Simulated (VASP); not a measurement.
Here is the system:

```
CELL_PARAMETERS angstrom
      0.00000     2.16453     2.16453
      2.16453     0.00000     2.16453
      2.16453     2.16453     0.00000
ATOMIC_POSITIONS crystal
  Be 0.25000 0.25000 0.25000
  Be 0.75000 0.75000 0.75000
  C  0.00000 0.00000 0.00000
```

The numbers are results of PBE GGA, VASP's PBE PAW potentials (set 64) (plane waves; VASP), not measurements. Numerical set-up: 600 eV cut-off, 8×8×8 Γ-centred mesh, Gaussian smearing of 0.050 eV, potentials Be C.

Each relaxation starts from this cell; other phases were not tried.

Q: The cell is relaxed at 2 GPa. What happens?

A: The volume per atom goes from 6.76 to 6.70 Å³ (-0.9 %), and the conventional cubic cell becomes a = b = c = 4.316 Å, α = β = γ = 90.00°, space group Fm-3m. The gap on the mesh goes from 1.16 to 1.16 eV.

Q: The cell is relaxed at 15 GPa. What happens?

A: The volume per atom goes from 6.76 to 6.33 Å³ (-6.4 %), and the conventional cubic cell becomes a = b = c = 4.2352 Å, α = β = γ = 90.00°, space group Fm-3m. The gap on the mesh goes from 1.16 to 1.18 eV.

Failed runs are left out, and for metals the shear rows, which the mesh's noise covers.

The compound is Be2C in the antifluorite structure.
